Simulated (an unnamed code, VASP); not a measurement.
## SnO2 in two plane-wave programs

One calculation is typed for both programs; each brings its own data sets. How far apart do they land? Of the first pair: The structure shown is the start of the unnamed-code relaxation below; VASP solves that cell, so the two are compared at the walk's first step.

Calculated with the unnamed code; plane waves, with VASP 6.6.1 beside it; PBE.

**1. The structure**

The cell holds 3 atoms: 1 Sn and 2 O. Cell: a = 3.101 Å, b = 3.218 Å, c = 28.700 Å, α = 90.0°, β = 90.0°, γ = 118.8°. Vacuum lies along c.

**2. The unnamed code: relaxation, PBE**

The unnamed code runs on its PAW soft_1 files.

The two programs are compared at the cell with which this relaxation starts, whose forces are those of its first step.

Input file input.yaml:

```yaml
crystal:
  lattice:
    - [3.1014260212, 0.0, 0.0]
    - [-1.5507130106, 2.8202094084, 0.0]
    - [0.0, 0.0, 28.7]
  atoms:
    - { symbol: Sn, position: [0.3341663637, 0.6683327274, 0.3484320557] }
    - { symbol: O, position: [0.6662501514, 0.3325003029, 0.3911488716] }
    - { symbol: O, position: [0.6662501514, 0.3325003029, 0.3057152399] }
  periodic: [true, true, false]
kpoints:
  mp_grid: { grid: [12, 12, 1] }
hamiltonian:
  xc: pbe
  pseudopotentials: { kind: paw, paw: { folder: soft_1 } }
scf:
  occupations: { method: gaussian, width: 0.02 }
output:
  forces: true
  stress: true
  eigenvalues: true
relax:
  adjacent_minimum: "off"
  f_tol: 0.001
  max_steps: 60
```

Command:

```
dft run input.yaml --threads 4 --pin off --max-ram 16384MiB --backend cpu --events-out ev --progress --plain --runs-dir out
```

Numbers of over 12 decimals in the logs are rounded to 6 here.

Output:

```text
Warning: output.stress: scf.convergence.dr2_threshold = 1e-9 eV (the default of a walk held to its f_tol) is looser than the 3e-10 eV advised for a printed stress (1e-10 eV for each atom of the cell: 3). What an SCF threshold leaves in a stress goes as its square root, and in the free energy as the threshold itself, and one threshold admits the most on a small cell: [figures from the program's tests cut] Every solve  [...]
Engine: dft, aarch64-unknown-linux-gnu
Pseudopotentials: kind: paw
Pseudopotential: Sn, paw, valence charge 14, recommended cutoff 420 eV (normal), soft_1/Sn.paw
Pseudopotential: O, paw, valence charge 6, recommended cutoff 420 eV (normal), soft_1/O.paw
Functional definition: PBE
  parameter kappa = 0.804
  parameter beta = 0.066725
  exchange = pbe_x(kappa = kappa, mu = beta*pi^2/3)
  correlation = pbe_c(beta = beta)
Crystal: 3 atoms, lattice volume = 251.029 Å³
Basis set: ecut = 420 eV, 4907 PW (Γ), exchange–correlation on 48×48×384 points (8 copies of the dense FFT grid, shifted against one another)
Bands: 17, of which v1, the nominal top of the filled ones, is band 13 counted from 1 (12 counted from 0)
Symmetry: 4 space group operations
Space group: Amm2 (ITA 38), of the structure as read, at distance tolerance 6.3e-5 Å
k-points: 43 of 144 (time reversal used)
Non-local potential: Sn, projectors of the file, l = 0: 2, l = 1: 2, l = 2: 2, l = 3: 1
Non-local potential: O, projectors of the file, l = 0: 2, l = 1: 2, l = 2: 1
PAW form: soft (Blöchl's): semilocal exchange-correlation on the pseudo side does not see the compensation charge
PAW one-centre angular grid: Sn, 590 points (default); XC on 64 Gauss nodes
PAW one-centre angular grid: O, 110 points (default); XC on 64 Gauss nodes
Initial density: superposition of atomic densities (neutral atoms: chi_scale 0, normalization atom)
Initial wavefunctions: pseudopotential atomic-orbital guess
Functional: x = pbe(κ = 0.804, μ = 0.219515), c = pbe(β = 0.066725)
SCF iter   1: F=—  HF=-7160.062105 eV  |F-HF|=—  |Δ(HF+E_count)|=         —  Δρ=6.08e-2  dr2=1.15e1  ethr=3.10e-3  ⟨swp⟩=11.2  Hψ=6028  notcnv=0
preconditioner: auto → none  [insulator: Δε(μ)=2.112 eV  Ē_g=18.241 eV  σ=0.020 eV  W_gap=1.00  n_scr=16 (ndim 8)  ℏωp=12.0 eV  f_vac=0.800  D(μ)=0.00/eV (n_scr^D=0)  ε∞_Penn≈1.4]
SCF iter   2: F=—  HF=-7158.633234 eV  |F-HF|=—  |Δ(HF+E_count)|=    1.43e0  Δρ=5.52e-2  dr2=6.39e0  ethr=3.10e-3  ⟨swp⟩=5.7  Hψ=2999  notcnv=0
preconditioner: auto → LDOS  [metal: Δε(μ)=0.009 eV  Ē_g=18.511 eV  σ=0.020 eV  W_gap=0.25  n_scr=16 (ndim 8)  ℏωp=12.0 eV  f_vac=0.807  D(μ)=5.43/eV (n_scr^D=18)  β→1.0]
SCF iter   3: F=—  HF=-7157.067941 eV  |F-HF|=—  |Δ(HF+E_count)|=    1.57e0  Δρ=6.08e-3  dr2=5.90e-2  ethr=3.10e-3  ⟨swp⟩=5.3  Hψ=2753  notcnv=0
SCF iter   4: F=—  HF=-7157.061184 eV  |F-HF|=—  |Δ(HF+E_count)|=   6.76e-3  Δρ=1.16e-3  dr2=2.82e-3  ethr=2.27e-4  ⟨swp⟩=3.9  Hψ=2028  notcnv=0
SCF iter   5: F=—  HF=-7157.060315 eV  |F-HF|=—  |Δ(HF+E_count)|=   8.69e-4  Δρ=2.16e-4  dr2=5.19e-5  ethr=1.08e-5  ⟨swp⟩=4.0  Hψ=1923  notcnv=0  defer=1
SCF iter   6: F=—  HF=-7157.060381 eV  |F-HF|=—  |Δ(HF+E_count)|=   6.59e-5  Δρ=5.16e-5  dr2=4.39e-6  ethr=2.00e-7  ⟨swp⟩=3.7  Hψ=2041  notcnv=0
iter 7 did not close the SCF: its close was put off until two iterations running show no level that it waits for move by more than its bar (scf_convergence_deferred on its scf_iter line)
SCF iter   7: F=-7157.060389 eV  HF=-7157.060388 eV  |F-HF|=2.98e-7  |Δ(HF+E_count)|=   7.15e-6  Δρ=5.33e-6  dr2=4.81e-8  ethr=3.85e-10  ⟨swp⟩=12.2  Hψ=6442  notcnv=0
SCF iter   8: F=-7157.060389 eV  HF=-7157.060389 eV  |F-HF|=2.61e-8  |Δ(HF+E_count)|=   2.83e-7  Δρ=1.87e-6  dr2=7.76e-9  ethr=1.85e-10  ⟨swp⟩=5.8  Hψ=3955  notcnv=0
SCF 1 converged in 8 iterations: F = -7157.060389 eV  dr2 = 7.76e-9
  greatest PAW one-centre occupation: 0.994 electrons in one spin orbital (limit 2), on the Sn atom at site 0 (counted from 0), in its partial waves of l = 2
relax step   1: F+E_penalty+E_count = -7157.06038869 eV  Δ(F+E_penalty+E_count) = +0.000e0 eV  max|allowed force component| = 1.370e-2 eV/Å  Δτ_max = 0.0000 Å  (8 SCF iters, dr2 threshold 1.00e-7 eV, accepted)
[...]
relax step   2: F+E_penalty+E_count = -7157.06039632 eV  Δ(F+E_penalty+E_count) = -7.627e-6 eV  max|allowed force component| = 1.096e-2 eV/Å  Δτ_max = 0.0011 Å  (5 SCF iters, dr2 threshold 1.17e-8 eV, accepted)
[...]
relax step   3: F+E_penalty+E_count = -7157.06040264 eV  Δ(F+E_penalty+E_count) = -6.328e-6 eV  max|allowed force component| = 6.756e-3 eV/Å  Δτ_max = 0.0004 Å  (4 SCF iters, dr2 threshold 7.50e-9 eV, accepted)
[...]
relax step   4: F+E_penalty+E_count = -7157.06040604 eV  Δ(F+E_penalty+E_count) = -3.398e-6 eV  max|allowed force component| = 1.684e-4 eV/Å  Δτ_max = 0.0006 Å  (4 SCF iters, dr2 threshold 1.74e-8 eV, accepted)
[...]
relax step   5: F+E_penalty+E_count = -7157.06040605 eV  Δ(F+E_penalty+E_count) = -6.675e-9 eV  max|allowed force component| = 1.791e-4 eV/Å  Δτ_max = 0.0000 Å  (3 SCF iters, accepted)
SCF converged after 3 iterations
Free energy (F): -7157.060406 eV
Harris-Foulkes:  -7157.060406 eV  (|F-HF|=4.70e-10)
Internal energy: -7157.060406 eV  (E = F + TS)
E sigma→0 (E₀):  -7157.060406 eV
Fermi energy:    -8.119395 eV
--- Per-component energies (eV) ---
  E_band       = -522.927029
  E_kinetic    = 500.888874
  E_local      = -44019.486600  (includes V_loc(G=0)·N_el)
  E_nonlocal   = 249.031442
  E_hartree    = 21709.478521
  E_xc         = -266.697630
  E_vxc        = -260.085839  (∫ρ·V_xc dr)
  E_paw        = -4696.235446  (= ΣΔE_a)
  E_vpaw       = -412.233819  (= ΣTr[D̂ρ^β])
  E_aug_tail   = 0.001712  (compensation charges beyond the density's cutoff)
  E_ewald      = 19365.958721
  E_smearing   = -0.000000  (= −TS)
  E_closure    = 0.000000  (closes the sum)
  Σ components = -7157.060406   (vs F -7157.060406, Δ=0.00e0)
--- Forces (eV/Å), atoms counted from 1 ---
  atom   1  Sn    -0.00000000    -0.00017739    -0.00000000
  atom   2  O      0.00000000     0.00009133     0.00001470
  atom   3  O      0.00000000     0.00009133    -0.00001470
  max |Σ_I F_I| component: 5.27e-6 eV/Å
--- 2D stress c σ (N/m, compression-positive) ---
       -1.968039      -0.000000       0.000000
       -0.000000      -6.805315       0.000000
        0.000000       0.000000       0.000000
  P = ½ c Tr σ = -4.3867 N/m
--- Band table (eV; the first three rows and the last of 43) ---
  k-point 0: bands = [... 9 lower, -9.7162, -9.2966, -9.1154, -8.8553, -7.9600, -3.0912, -0.3602, -0.1178]
  k-point 1: bands = [... 9 lower, -9.7915, -9.5354, -9.1240, -8.8220, -7.5578, -2.7807, -0.2607, 0.0107]
  k-point 2: bands = [... 9 lower, -10.1051, -9.9921, -9.1469, -8.7339, -6.8089, -2.0057, -0.6541, 0.1713]
  k-point 42: bands = [... 9 lower, -11.4647, -11.2924, -9.8696, -8.3279, -4.6223, -3.4390, 0.5540, 0.8769]
--- Relaxed structure (5 steps of the walk, 5 accepted, 0 SCFs on fresh bases) ---
  F+E_penalty+E_count = -7157.06040605 eV   max|allowed force component| = 1.791e-4 eV/Å
  cell:  # Å, volume = 251.0295 Å³
    - [3.1014260212, 0.0, 0.0]
    - [-1.5507130106, 2.8202094084, 0.0]
    - [0.0, 0.0, 28.7]
  atoms:
    - { symbol: Sn, position: [0.333982, 0.667965, 0.348432] }
    - { symbol: O, position: [0.666342, 0.332684, 0.391129] }
    - { symbol: O, position: [0.666342, 0.332684, 0.305736] }
```

Wall time 23 s (4 threads of Arm Neoverse V1, shared host); peak memory 0.59 GiB.

In the SCF lines HF is the Harris–Foulkes energy and dr2 the Hartree energy of the density residual, in eV; the loop may stop once dr2 is under the threshold and the program's other checks hold. Hψ counts applications of the Hamiltonian.

**3. VASP: single point, PBE, start cell, pair 1**

The same cell, functional, mesh and smearing now go to VASP, with its own data sets.

Lines of VASP's logs that name or quote its potential files are left out.

Input file INCAR:

```
SYSTEM = SnO2
PREC = Accurate
ENCUT = 520
EDIFF = 1E-06
NELM = 120
ISMEAR = 0
SIGMA = 0.02
LREAL = .FALSE.
ALGO = Normal
GGA = PE
NBANDS = 19
LORBIT = 11
LWAVE = .FALSE.
LCHARG = .FALSE.
ISIF = 2
LDIPOL = .TRUE.
IDIPOL = 3
DIPOL = 0.5 0.5 0.348
LVHAR = .TRUE.
LASPH = .TRUE.
GGA_COMPAT = .FALSE.
EFERMI = MIDGAP
NELMDL = -8
```

Input file POSCAR:

```
SnO2
1.0
    3.1014260212      0.0000000000      0.0000000000
   -1.5507130106      2.8202094084      0.0000000000
    0.0000000000      0.0000000000     28.7000000000
Sn O
1 2
Direct
    0.3341663201      0.6683326403      0.3484320557
    0.6662500625      0.3325001318      0.3911488850
    0.6662500625      0.3325001318      0.3057152265
```

Input file KPOINTS:

```
Automatic mesh
0
Gamma
12 12 1
0 0 0
```

The projector-augmented-wave data sets are Sn_d and O (PBE family, release 64).

Command:

```
mpirun -np 1 vasp_std
```

Output:

```text
[banner, memory and clock lines left out]
running    1 mpi-ranks, on    1 nodes
 distrk:  each k-point on    1 cores,    1 groups
 distr:  one band on    1 cores,    1 groups

 POSCAR found type information on POSCAR SnO
 POSCAR found :  2 types and       3 ions
 LDA part: xc-table for (Slater+PW92), standard interpolation
 POSCAR, INCAR and KPOINTS ok, starting setup
 FFT: planning ... GRIDC
 FFT: planning ... GRID_SOFT
 FFT: planning ... GRID
 WAVECAR not read
 entering main loop
       N       E                     dE             d eps       ncg     rms          rms(c)
DAV:   1     0.231534416274E+03    0.23153E+03   -0.11698E+04  1890   0.112E+03
DAV:   2     0.146570201299E+02   -0.21688E+03   -0.20849E+03  2285   0.269E+02
DAV:   3    -0.187089656748E+02   -0.33366E+02   -0.33015E+02  1967   0.126E+02
DAV:   4    -0.196618410067E+02   -0.95288E+00   -0.95214E+00  2233   0.260E+01
DAV:   5    -0.196789039899E+02   -0.17063E-01   -0.17062E-01  2140   0.355E+00
DAV:   6    -0.196795372384E+02   -0.63325E-03   -0.63324E-03  2277   0.656E-01
DAV:   7    -0.196795654882E+02   -0.28250E-04   -0.28250E-04  2408   0.112E-01
DAV:   8    -0.196795656326E+02   -0.14443E-06   -0.14440E-06  2008   0.867E-03    0.102E+01
DAV:   9    -0.167187916983E+02    0.29608E+01   -0.15976E+01  2610   0.674E+01    0.437E+00
DAV:  10    -0.166822747456E+02    0.36517E-01   -0.11214E+00  1815   0.805E+00    0.219E+00
DAV:  11    -0.166489370369E+02    0.33338E-01   -0.15430E-01  2247   0.304E+00    0.708E-01
DAV:  12    -0.166440487755E+02    0.48883E-02   -0.18086E-02  2595   0.167E+00    0.159E-01
DAV:  13    -0.166451191886E+02   -0.10704E-02   -0.26468E-03  2046   0.504E-01    0.512E-02
DAV:  14    -0.166453479300E+02   -0.22874E-03   -0.62243E-04  2701   0.283E-01    0.306E-02
DAV:  15    -0.166454672148E+02   -0.11928E-03   -0.11050E-04  2373   0.892E-02    0.121E-02
DAV:  16    -0.166456030134E+02   -0.13580E-03   -0.34381E-05  2120   0.370E-02    0.534E-03
DAV:  17    -0.166457349242E+02   -0.13191E-03   -0.38616E-05  2265   0.422E-02    0.644E-03
DAV:  18    -0.166457674869E+02   -0.32563E-04   -0.62133E-06  1847   0.262E-02    0.179E-03
DAV:  19    -0.166457754681E+02   -0.79812E-05   -0.79769E-07  1793   0.548E-03    0.724E-04
DAV:  20    -0.166457815758E+02   -0.61077E-05   -0.43407E-07  1691   0.397E-03    0.647E-04
DAV:  21    -0.166457823575E+02   -0.78161E-06   -0.46044E-08  1757   0.163E-03
   1 F= -.16645782E+02 E0= -.16645782E+02  d E =-.398387E-27
```

(Continued in part 2 of 2.)

[Lines on the potential files, build, host, timing and source positions are cut from VASP's logs without a mark.]

[Logs are printed without paths, hosts, clocks, repeated set-up lines and the standing remarks that a program may print on its own settings, such as how far it seeks lower states.]

[Hosts, paths, dates, database ids (printed as entryN), source tags and the programs' standing remarks are cut or masked in the printed files.]

[VASP runs that did not converge can be left out without a line of their own.]
